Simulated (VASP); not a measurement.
These are PBE GGA, VASP's PBE PAW potentials (set 64) (plane waves; VASP) values and carry that method's errors.

VASP input:

POSCAR:
```
ZrN
1.0
  0.0000000000   2.2978447746   2.2978447746
  2.2978447746   0.0000000000   2.2978447746
  2.2978447746   2.2978447746   0.0000000000
Zr N
1 1
direct
  0.0000000000   0.0000000000   0.0000000000
  0.5000000000   0.5000000000   0.5000000000
```

INCAR:
```
IBRION  =  2
ISMEAR  =  1   ! Methfessel-Paxton
NSW  =  40   ! most ionic steps
EDIFF  =  1E-7
GGA  =  PE
EDIFFG  =  -0.01
ALGO  =  Normal
ENCUT  =  600
LCHARG  =  .FALSE.
NELM  =  100   ! most electronic steps
LMAXMIX  =  4
ISIF  =  3
LREAL  =  .FALSE.   ! projection in real space or not
PREC  =  Accurate
LASPH  =  .TRUE.   ! aspherical one-centre terms
PSTRESS  =  150   ! kbar
SIGMA  =  0.1
SYSTEM  =  ZrN
LWAVE  =  .FALSE.
```

### KPOINTS
```
Automatic mesh
0
Gamma
12 12 12
0 0 0
```

POTCAR, in this order: Zr_sv N (PBE.64 set). Program: vasp_std.

Energy and stress use the plane-wave basis of the starting cell.

### Question
Predict the energy per atom (σ→0), volume per atom, band gap (on the k-mesh).

### Answer

The energy per atom (σ→0) comes out as -10.162 eV/atom and the band gap (on the k-mesh) is none (metal, semimetal or under 0.01 eV). The volume per atom comes out as 11.50 Å³/atom.

### OSZICAR
```
...
DAV:   1    -0.203246468762E+02    0.36232E-02   -0.12845E-02  1740   0.137E+00    0.267E-01
DAV:   2    -0.203243366140E+02    0.31026E-03   -0.74465E-04  1760   0.344E-01    0.815E-02
DAV:   3    -0.203242728296E+02    0.63784E-04   -0.41051E-04  2488   0.189E-01    0.357E-02
DAV:   4    -0.203242806737E+02   -0.78441E-05   -0.73035E-06  2056   0.349E-02    0.193E-02
DAV:   5    -0.203242887034E+02   -0.80297E-05   -0.55052E-06  2724   0.140E-02    0.747E-03
DAV:   6    -0.203242917096E+02   -0.30062E-05   -0.21405E-06  2780   0.101E-02    0.139E-03
DAV:   7    -0.203242917348E+02   -0.25207E-07   -0.20373E-08   924   0.193E-03
   4 F= -.18171190E+02 E0= -.18171431E+02  d E =-.629360E-01
```

The compound is ZrN in the rock salt structure. This run relaxes it under an external pressure of 15 GPa. F and E0 in the last OSZICAR line include the pressure-volume term (an enthalpy); the energy per atom in the answer leaves it out. Symmetry was kept, so distortions that lower it aren't found. The electron count is odd and the run is not spin-polarised, which forces a metal.
